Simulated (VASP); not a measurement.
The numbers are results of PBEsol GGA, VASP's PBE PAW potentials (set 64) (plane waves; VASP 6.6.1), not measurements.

Input for VASP

INCAR:
```
# general
SYSTEM =InBi
PREC   =Accurate
ENCUT  =400
LREAL  =.False.
LASPH  =.True.
ICHARG =11   # fixed density

# electronic loop
EDIFF  =1E-7   # SCF stop (eV)
NELM   =100
ALGO   =Normal
LMAXMIX=4

# smearing
ISMEAR =0   # Gaussian
SIGMA  =0.05

# functional
GGA    =PS

# output
LWAVE  =.False.
LCHARG =.False.
LORBIT =11
```

**POSCAR**
```
InBi
1
    0.0000000000     3.3596323240     3.3596323240
    3.3596323240     0.0000000000     3.3596323240
    3.3596323240     3.3596323240     0.0000000000
In Bi
1 1
Direct
  0.0000000000   0.0000000000   0.0000000000
  0.2500000000   0.2500000000   0.2500000000
```

### KPOINTS
```
k-points along high-symmetry lines
15
Line-mode
Reciprocal
  0.000000   0.000000   0.000000 ! GAMMA
 -0.500000  -0.500000   0.000000 ! X

 -0.500000  -0.500000   0.000000 ! X
 -0.375000  -0.375000   0.250000 ! U

 -0.375000   0.000000   0.375000 ! K
  0.000000   0.000000   0.000000 ! GAMMA

  0.000000   0.000000   0.000000 ! GAMMA
 -0.000000  -0.000000   0.500000 ! L

 -0.000000  -0.000000   0.500000 ! L
 -0.500000  -0.250000   0.250000 ! W

 -0.500000  -0.250000   0.250000 ! W
 -0.500000  -0.500000   0.000000 ! X
```

POTCAR, in this order: In_d Bi_d (PBE.64 set). Program: vasp_std. Read from the step before: CHGCAR.

Output of the run:

### OSZICAR
```
       N       E                     dE             d eps       ncg     rms          rms(c)
DAV:   1     0.227832434215E+03    0.22783E+03   -0.12873E+04  3240   0.155E+03
DAV:   2     0.118854067326E+02   -0.21595E+03   -0.21366E+03  3272   0.387E+02
DAV:   3    -0.544328745560E+01   -0.17329E+02   -0.17220E+02  3816   0.139E+02
DAV:   4    -0.603140787609E+01   -0.58812E+00   -0.58526E+00  3764   0.283E+01
DAV:   5    -0.606542282981E+01   -0.34015E-01   -0.34007E-01  4656   0.553E+00
DAV:   6    -0.606627361545E+01   -0.85079E-03   -0.85071E-03  3898   0.741E-01
DAV:   7    -0.606630261685E+01   -0.29001E-04   -0.29001E-04  4646   0.142E-01
DAV:   8    -0.606630324659E+01   -0.62974E-06   -0.63003E-06  4038   0.218E-02
DAV:   9    -0.606630326431E+01   -0.17712E-07   -0.17987E-07  2854   0.425E-03
   1 F= -.60663033E+01 E0= -.60638915E+01  d E =-.482349E-02
```

File OUTCAR:
```
 val. band max:        4.5351936126   @ k =  -0.0536   0.0000   0.0536

 cond. band min:       4.5552417888   @ k =   0.0000   0.0000   0.3214



 k-point     1 :       0.0000    0.0000    0.0000
  band No.  band energies     occupation
      1     -17.8636      2.00000
      2     -17.8636      2.00000
      3     -17.8636      2.00000
      4     -17.8345      2.00000
      5     -17.8345      2.00000
      6     -10.0471      2.00000
      7     -10.0471      2.00000
      8     -10.0471      2.00000
      9      -9.9820      2.00000
     10      -9.9820      2.00000
     11      -7.1114      2.00000
     12       2.6909      2.00000
     13       4.5779      0.41426
     14       4.5779      0.41426
     15       4.5779      0.41425
     16       7.4021      0.00000
     17       7.4021      0.00000
     18       7.4021      0.00000

 k-point     2 :      -0.0357   -0.0357    0.0000
  band No.  band energies     occupation
      1     -17.8636      2.00000
      2     -17.8635      2.00000
      3     -17.8635      2.00000
      4     -17.8345      2.00000
      5     -17.8344      2.00000
      6     -10.0486      2.00000
      7     -10.0466      2.00000
      8     -10.0466      2.00000
      9      -9.9821      2.00000
     10      -9.9820      2.00000
     11      -7.0990      2.00000
     12       2.5731      2.00000
     13       4.5226      1.54482
     14       4.5226      1.54482
     15       4.6973      0.00003
     16       7.3267      0.00000
     17       7.4755      0.00000
     18       7.4755      0.00000

 k-point     3 :      -0.0714   -0.0714    0.0000
  band No.  band energies     occupation
      1     -17.8638      2.00000
      2     -17.8633      2.00000
      3     -17.8633      2.00000
      4     -17.8346      2.00000
      5     -17.8342      2.00000
      6     -10.0532      2.00000
      7     -10.0453      2.00000
      8     -10.0453      2.00000
      9      -9.9825      2.00000
     10      -9.9820      2.00000
...
```

The density is held fixed in this step, so its total energy and stress have no physical meaning. Unless said otherwise, spin-orbit coupling is left out, though it shifts the bands of the heavy elements here.

The lines "val. band max" and "cond. band min" don't show a gap: bands 13 to 15 meet at Γ at 4.5779 eV and are partly filled, so the run gives a metal.

The structure was generated: InBi was put into the zinc blende type (F-43m), which need not be its known phase. It was relaxed first.
